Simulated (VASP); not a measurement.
Level of theory: PBE GGA, VASP's PBE PAW potentials (set 64) (plane waves; VASP).

The input files of a VASP run:

INCAR:
```
! general
SYSTEM=Al(211) slab
PREC  =Normal
ENCUT =400
LREAL =Auto
LASPH =T

! electronic loop
EDIFF =1E-6
NELM  =100
NELMIN=4
ALGO  =Normal

! smearing
ISMEAR=1
SIGMA =0.1

! functional
GGA   =PE

! output
LWAVE =F
LCHARG=F
LORBIT=11
LVHAR =T

! other
LDIPOL=T
IDIPOL=3
DIPOL =0.5 0.5 0.5
```

File POSCAR:
```
Al(211) slab
1
    6.9901529648     0.0000000000     0.0000000000
    0.0000000000     2.8537174425     0.0000000000
    0.0000000000     0.0000000000    29.7756365873
Al
18
Direct
  0.6708624859   0.2500000000   0.2663816836
  0.9964133054   0.7500000000   0.2924594833
  0.3304240414   0.2500000000   0.3151322956
  0.6659094262   0.7500000000   0.3485770170
  0.0024645874   0.2500000000   0.3752478199
  0.3348216050   0.7500000000   0.4009800599
  0.6680224053   0.2500000000   0.4306544095
  0.0027725414   0.7500000000   0.4588446427
  0.3350925577   0.2500000000   0.4861670703
  0.6649074423   0.7500000000   0.5138329297
  0.9972274586   0.2500000000   0.5411553573
  0.3319775947   0.7500000000   0.5693455905
  0.6651783950   0.2500000000   0.5990199401
  0.9975354126   0.7500000000   0.6247521801
  0.3340905738   0.2500000000   0.6514229830
  0.6695759586   0.7500000000   0.6848677044
  0.0035866946   0.2500000000   0.7075405167
  0.3291375141   0.7500000000   0.7336183164
```

**KPOINTS**
```
Automatic mesh
0
Gamma
4 10 1
0 0 0
```

POTCAR, in this order: Al (PBE.64 set). Program: vasp_std. Read from the step before: WAVECAR.

Task: What will the output report for the number of irreducible k-points (NKPTS), largest plane-wave count, number of space-group operations, FFT grid (NGX, NGY, NGZ)?

Result: 
The number of irreducible k-points (NKPTS) comes out as 18 and the largest plane-wave count is 10849. The number of space-group operations is 4 and the FFT grid (NGX, NGY, NGZ) is 36 × 14 × 150.

The cell is a thin slab with vacuum, built from Al (fcc): (211) face.
